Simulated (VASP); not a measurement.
# BaHg2 (Fm-3m) in VASP: single point with PBE+D4

Aim: the single point of BaHg2 with PBE+D4.

Program: VASP 6.6.1. These are calculated values, not measurements. Logs are shortened: lines on timing, memory, paths and dates and some standing lists are left out, and cuts for length are marked.

## 1. The cell of the first run

It takes space group Fm-3m (No. 225, cubic). Conventional cell: a = 7.047 Å, b = 7.047 Å, c = 7.047 Å, α = 90.00°, β = 90.00°, γ = 90.00°. Ba (site symmetry m-3m) has 8 Hg at 3.05 Å within 4.0 Å. Within 4.0 Å of Hg (site symmetry -43m) lie 4 Ba at 3.05 Å and 6 Hg at 3.52 Å.

## 2. Single point, PBE+D4, non-collinear spin, zero start, spin-orbit coupling

File INCAR:

```
SYSTEM = BaHg2
PREC     = Accurate       ! precision mode
ENCUT    = 500            ! plane-wave cutoff, eV
EDIFF    = 1E-6           ! SCF threshold, eV
ISMEAR   = 0              ! smearing method
SIGMA    = 0.0834         ! smearing width, eV
LREAL    = .FALSE.        ! projectors in reciprocal space
LASPH    = .TRUE.         ! aspherical terms in the spheres
NELM     = 200            ! most SCF steps
ALGO     = Normal         ! electronic algorithm
ISIF     = 2              ! what is computed and relaxed
LWAVE    = .FALSE.        ! write WAVECAR
LCHARG   = .FALSE.        ! write CHGCAR
MAGMOM   = 0 0 0 0 0 0 0 0 0 ! initial moments
LORBIT   = 11             ! projections on sites
LSORBIT  = .TRUE.         ! spin-orbit coupling
GGA_COMPAT= .FALSE.      
LORBMOM  = .TRUE.       
GGA      = PE             ! functional
IVDW     = 13             ! dispersion correction
NBANDS   = 47             ! bands
```

File KPOINTS:

```
regular mesh
0
G
  5 5 5
  0 0 0
```

File POSCAR:

```
BaHg2
1.0
    0.0000000000      3.5234450000      3.5234450000
    3.5234450000      0.0000000000      3.5234450000
    3.5234450000      3.5234450000      0.0000000000
Ba Hg
1 2
Direct
    0.0000000000      0.0000000000      0.0000000000
    0.2500000000      0.2500000000      0.2500000000
    0.7500000000      0.7500000000      0.7500000000
```

Potentials or basis: VASP PAW PBE potentials, release 64 (Ba_sv, Hg).

Started as:

```console
> cat potpaw_PBE.64/Ba_sv/POTCAR potpaw_PBE.64/Hg/POTCAR > POTCAR
> mpirun -np 1 vasp_ncl > vasp.out
```

OUTCAR:

```text
SYSTEM = BaHg2
   PREC = Accurate
   ENCUT = 500
   EDIFF = 1E-6
   ISMEAR = 0
   LREAL = .FALSE.
   LASPH = .TRUE.
   NELM = 200
   ISIF = 2
   LORBIT = 11
   LSORBIT = .TRUE.
   GGA = PE
   IVDW = 13

 ion  position               nearest neighbor table
   1  0.000  0.000  0.000-   3 3.05   3 3.05   3 3.05   2 3.05   2 3.05   2 3.05   3 3.05   2 3.05

   2  0.250  0.250  0.250-   1 3.05   1 3.05   1 3.05   1 3.05   3 3.52   3 3.52   3 3.52   3 3.52
                             3 3.52   3 3.52
   3  0.750  0.750  0.750-   1 3.05   1 3.05   1 3.05   1 3.05   2 3.52   2 3.52   2 3.52   2 3.52
                             2 3.52   2 3.52

  LATTYP: Found a face centered cubic cell.
 ALAT       =     7.0468900000

  Lattice vectors:

 A1 = (   0.0000000000,   3.5234450000,   3.5234450000)
 A2 = (   3.5234450000,   0.0000000000,   3.5234450000)
 A3 = (   3.5234450000,   3.5234450000,   0.0000000000)

Analysis of symmetry for initial positions (statically):
=====================================================================
 Subroutine PRICEL returns:
 Original cell was already a primitive cell.

 Routine SETGRP: Setting up the symmetry group for a
 face centered cubic supercell.

 Subroutine GETGRP returns: Found 48 space group operations
 (whereof 48 operations were pure point group operations)
 out of a pool of 48 trial point group operations.

The static configuration has the point symmetry O_h .

Analysis of symmetry for dynamics (positions and initial velocities):
=====================================================================
 Subroutine PRICEL returns:
 Original cell was already a primitive cell.

 Routine SETGRP: Setting up the symmetry group for a
 face centered cubic supercell.

 Subroutine GETGRP returns: Found 48 space group operations
 (whereof 48 operations were pure point group operations)
 out of a pool of 48 trial point group operations.

The dynamic configuration has the point symmetry O_h .

Analysis of structural, dynamic, and magnetic symmetry:
=====================================================================
 Subroutine PRICEL returns:
 Original cell was already a primitive cell.

 Routine SETGRP: Setting up the symmetry group for a
 face centered cubic supercell.

 Subroutine GETGRP returns: Found 48 space group operations
 (whereof 48 operations were pure point group operations)
 out of a pool of 48 trial point group operations.

The overall configuration has the point symmetry O_h .

 Subroutine INISYM returns: Found 48 space group operations
 (whereof 48 operations are pure point group operations),
 and found     1 'primitive' translations

----------------------------------------------------------------------------------------

                                     Primitive cell

  volume of cell :      87.4848

  direct lattice vectors                    reciprocal lattice vectors
     0.000000000  3.523445000  3.523445000    -0.141906572  0.141906572  0.141906572
     3.523445000  0.000000000  3.523445000     0.141906572 -0.141906572  0.141906572
     3.523445000  3.523445000  0.000000000     0.141906572  0.141906572 -0.141906572

  length of vectors
     4.982903705  4.982903705  4.982903705     0.245789392  0.245789392  0.245789392

  position of ions in fractional coordinates (direct lattice)
     0.000000000  0.000000000  0.000000000
     0.250000000  0.250000000  0.250000000
     0.750000000  0.750000000  0.750000000

  ion indices of the primitive-cell ions
   primitive index   ion index
                 1           1
                 2           2
                 3           3

----------------------------------------------------------------------------------------

 KPOINTS: regular mesh

Automatic generation of k-mesh.
 Grid dimensions read from file:
 generate k-points for:    5    5    5

 Generating k-lattice:

  Cartesian coordinates                     Fractional coordinates (reciprocal lattice)
[... 85 lines left out ...]

 number of electron      33.9999999 magnetization       0.0000000     -0.0000000      0.0000000

 number of electron      33.9999999 magnetization      -0.0000000     -0.0000000     -0.0000000

 Free energy of the ion-electron system (eV)
  ---------------------------------------------------
  ext. energy  EPLUGINS =         0.00000000
  ---------------------------------------------------
  free energy    TOTEN  =        -2.58047189 eV

  energy without entropy =       -2.56930965  energy(sigma->0) =       -2.57489077

 E-fermi :   2.9644     XC(G=0):  -9.8292

 val. band max:        2.8753673473   @ k =   0.4000   0.2000   0.0000
 cond. band min:       2.9934211864   @ k =  -0.4000   0.4000   0.2000
 fundamental gap:      0.1180538390
 Fermi energy:         2.9643945218

 k-point     1 :       0.0000    0.0000    0.0000
  band No.  band energies     occupation
      1     -24.7961      1.00000
      2     -24.7961      1.00000
      3     -11.6198      1.00000
      4     -11.6198      1.00000
      5      -9.9108      1.00000
      6      -9.9108      1.00000
[... 479 lines left out ...]
     45       8.8466      0.00000
     46       8.8466      0.00000
 [bands above 46 left out]

------------------------ aborting loop because EDIFF is reached ----------------------------------------

  DFT-D4 for vdW energy calculation

  Edisp (eV):   -1.05294

  FORCE on cell =-STRESS in cart. coord.  units (eV):
  Direction    XX          YY          ZZ          XY          YZ          ZX
  --------------------------------------------------------------------------------------
  -------------------------------------------------------------------------------------
  Total       7.20343     7.20343     7.20343     0.00000    -0.00000     0.00000
  in kB     131.92209   131.92209   131.92209     0.00000    -0.00000     0.00000
  external pressure =      131.92 kB  Pullay stress =        0.00 kB

 VOLUME and BASIS-vectors are now :
 -----------------------------------------------------------------------------
  energy-cutoff  :      500.00
  volume of cell :       87.48
      direct lattice vectors                 reciprocal lattice vectors
     0.000000000  3.523445000  3.523445000    -0.141906572  0.141906572  0.141906572
     3.523445000  0.000000000  3.523445000     0.141906572 -0.141906572  0.141906572
     3.523445000  3.523445000  0.000000000     0.141906572  0.141906572 -0.141906572

 POSITION                                       TOTAL-FORCE (eV/Angst)
 -----------------------------------------------------------------------------------
      0.00000      0.00000      0.00000        -0.000000      0.000000      0.000000
      1.76172      1.76172      1.76172         0.000000     -0.000000      0.000000
      5.28517      5.28517      5.28517        -0.000000     -0.000000     -0.000000
 -----------------------------------------------------------------------------------
    total drift:                                0.000000      0.000000      0.000000

  FREE ENERGIE OF THE ION-ELECTRON SYSTEM (eV)
  ---------------------------------------------------
  free  energy   TOTEN  =        -3.6334154006 eV

  energy  without entropy=       -3.6222531653  energy(sigma->0) =       -3.62783428

 orbital moment (x)

 # of ion     p       d       tot
 ----------------------------------------
  1         0.000   0.000   0.000
  2         0.000  -0.000  -0.000
  3         0.000  -0.000  -0.000
 ----------------------------------------
            0.000  -0.000  -0.000

 orbital moment (y)

 # of ion     p       d       tot
 ----------------------------------------
  1         0.000   0.000   0.000
  2         0.000   0.000   0.000
  3         0.000  -0.000  -0.000
 ----------------------------------------
            0.000   0.000   0.000

 orbital moment (z)

 # of ion     p       d       tot
 ----------------------------------------
  1         0.000  -0.000  -0.000
  2        -0.000   0.000  -0.000
  3         0.000   0.000   0.000
 ----------------------------------------
           -0.000  -0.000  -0.000

 Spin-Orbit-Coupling matrix elements

 Ion:    1  E_soc:     -0.3870101
 l=   1
     0.0000000    -0.0657580    -0.0657580
    -0.0657580     0.0000000    -0.0657580
    -0.0657580    -0.0657580     0.0000000
 l=   2
     0.0000000     0.0006449     0.0000000     0.0006449     0.0006115
     0.0006449     0.0000000     0.0004586     0.0006449     0.0001529
     0.0000000     0.0004586     0.0000000     0.0004586     0.0000000
     0.0006449     0.0006449     0.0004586     0.0000000     0.0001529
     0.0006115     0.0001529     0.0000000     0.0001529     0.0000000
 l=   3
     0.0000000     0.0000000     0.0000000     0.0000000     0.0000000     0.0000000     0.0000000
     0.0000000     0.0000000     0.0000000     0.0000000     0.0000000     0.0000000     0.0000000
     0.0000000     0.0000000     0.0000000     0.0000000     0.0000000     0.0000000     0.0000000
     0.0000000     0.0000000     0.0000000     0.0000000     0.0000000     0.0000000     0.0000000
[... 29 lines left out ...]
 l=   2
     0.0000000    -0.0139182     0.0000000    -0.0139182    -0.0551935
    -0.0139182     0.0000000    -0.0413952    -0.0139182    -0.0137984
     0.0000000    -0.0413952     0.0000000    -0.0413952     0.0000000
    -0.0139182    -0.0139182    -0.0413952     0.0000000    -0.0137984
    -0.0551935    -0.0137984     0.0000000    -0.0137984     0.0000000
 l=   3
     0.0000000     0.0000000     0.0000000     0.0000000     0.0000000     0.0000000     0.0000000
     0.0000000     0.0000000     0.0000000     0.0000000     0.0000000     0.0000000     0.0000000
     0.0000000     0.0000000     0.0000000     0.0000000     0.0000000     0.0000000     0.0000000
     0.0000000     0.0000000     0.0000000     0.0000000     0.0000000     0.0000000     0.0000000
     0.0000000     0.0000000     0.0000000     0.0000000     0.0000000     0.0000000     0.0000000
     0.0000000     0.0000000     0.0000000     0.0000000     0.0000000     0.0000000     0.0000000
     0.0000000     0.0000000     0.0000000     0.0000000     0.0000000     0.0000000     0.0000000

 total charge

# of ion       s       p       d       tot
------------------------------------------
    1        2.039   5.569   0.611   8.218
    2        1.029   0.278   9.305  10.612
    3        1.029   0.278   9.305  10.612
--------------------------------------------------
tot          4.097   6.124  19.221  29.443

 magnetization (x)

# of ion       s       p       d       tot
------------------------------------------
    1       -0.000   0.000   0.000  -0.000
    2       -0.000  -0.000   0.000  -0.000
    3       -0.000  -0.000   0.000   0.000
--------------------------------------------------
tot         -0.000  -0.000   0.000  -0.000

 magnetization (y)

# of ion       s       p       d       tot
------------------------------------------
    1       -0.000  -0.000   0.000  -0.000
    2       -0.000   0.000  -0.000  -0.000
    3       -0.000   0.000   0.000  -0.000
--------------------------------------------------
tot         -0.000  -0.000  -0.000  -0.000

 magnetization (z)

# of ion       s       p       d       tot
------------------------------------------
    1        0.000  -0.000   0.000  -0.000
    2       -0.000   0.000  -0.000  -0.000
    3       -0.000   0.000   0.000  -0.000
--------------------------------------------------
tot         -0.000  -0.000  -0.000  -0.000
```

Run time: 2.1 min. Hardware: 1 thread of Intel Xeon 8481C, shared host; peak memory 0.41 GiB.

Results:

| Property | Result |
| --- | --- |
| Free energy | -3.6334 eV |
| Pressure | 13.2 GPa |
| Net moment | 0.00 μB per cell |
| Valence electrons inside the program's atomic spheres | Ba 8.22; Hg 10.61 |
| Dispersion energy per atom | -0.351 eV |

Moments on the atoms (μB; x, y, z):
```
Ba  0.00 0.00 0.00
Hg  0.00 0.00 0.00
Hg  0.00 0.00 0.00
```

Caveat: the cell stands under pressure.
